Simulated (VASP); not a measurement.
Computed with r2SCAN+rVV10, VASP's PBE PAW potentials (set 64) (plane waves; VASP).

VASP ran on this input.

INCAR:
```
SYSTEM  =  AlB2
PREC  =  Accurate; ENCUT  =  520; LREAL  =  F
LASPH  =  T
EDIFF  =  1E-6; NELM  =  100; ALGO  =  Normal
LMIXTAU  =  T
ISMEAR  =  1; SIGMA  =  0.1
METAGGA  =  R2SCAN; LUSE_VDW  =  T; BPARAM  =  11.95
CPARAM  =  0.0093
IBRION  =  2; NSW  =  60; ISIF  =  3
EDIFFG  =  -0.02
LWAVE  =  F; LCHARG  =  F
```

**POSCAR**
```
AlB2
1
    1.4970540767    -2.5929732646    -0.0000000000
    1.4970540767     2.5929732646     0.0000000000
    0.0000000000     0.0000000000     3.2763819335
Al B
1 2
Direct
  0.0000000000   0.0000000000   1.0000000000
  0.3333330000   0.6666670000   0.5000000000
  0.6666670000   0.3333330000   0.5000000000
```

**KPOINTS**
```
K-points
0
Gamma
  11 11 8
```

POTCAR, in this order: Al B (PBE.64 set). Program: vasp_std.

**Question.** Estimate the energy per atom (σ→0), volume per atom, band gap (on the k-mesh).

**Answer.** 
```
Item                                                         Value
------------------------  ----------------------------------------
energy per atom (σ→0)                               -7.163 eV/atom
band gap (on the k-mesh)  none (metal, semimetal or under 0.01 eV)
volume per atom                                       8.42 Å³/atom
```

### OSZICAR
```
...
DAV:   2    -0.214897899074E+02    0.35510E-06   -0.12339E-07   664   0.307E-03
   4 F= -.21489790E+02 E0= -.21489664E+02  d E =-.861231E-03
       N       E                     dE             d eps       ncg     rms          rms(c)
DAV:   1    -0.214898390624E+02   -0.48800E-04   -0.14326E-03  1752   0.336E-01    0.233E-02
DAV:   2    -0.214898204804E+02    0.18582E-04   -0.56997E-05  1648   0.560E-02    0.132E-02
DAV:   3    -0.214898167310E+02    0.37494E-05   -0.24532E-05  1560   0.321E-02    0.342E-03
DAV:   4    -0.214898164478E+02    0.28317E-06   -0.80105E-07   904   0.119E-02
   5 F= -.21489816E+02 E0= -.21489679E+02  d E =-.265404E-04
```

The compound is AlB2 in the AlB2 type structure. This run relaxes it. Symmetry was kept, so distortions that lower it aren't found. The start is the result of an earlier pass. The electron count is odd and the run is not spin-polarised, which forces a metal.
